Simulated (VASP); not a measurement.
ZrO$_{2}$ (fluorite): the LDA gap over mesh and path against the volume, with the cell scaled uniformly; LDA's own equilibrium is at 10.620 Å³/atom. VASP (PAW), 520 eV cut-off, 9×9×9 Γ-centred mesh, Gaussian smearing of 0.050 eV, potentials Zr_sv O.  Fit the value as a straight line in ln V.

| V (Å³/atom) | LDA gap over mesh and path (eV) |
|---|---|
| 9.665 | 3.554 |
| 9.983 | 3.475 |
| 10.302 | 3.397 |
| 10.62 | 3.319 |
| 10.939 | 3.242 |
| 11.258 | 3.166 |

Task: Fit the rows as the text says and predict the value at 9.346.

Result: The slope against ln V is -2.54 eV, the volume deformation potential of this gap. The line misses the rows by up to 0.003 and gives 3.642 at 9.346. The run gave 3.633, -0.009 from the line.

Left out are failed runs and those whose mesh is unfit for this quantity.

The compound is ZrO2 in the fluorite structure, the high-temperature cubic form, which is unstable at 0 K; the monoclinic form is the stable one.
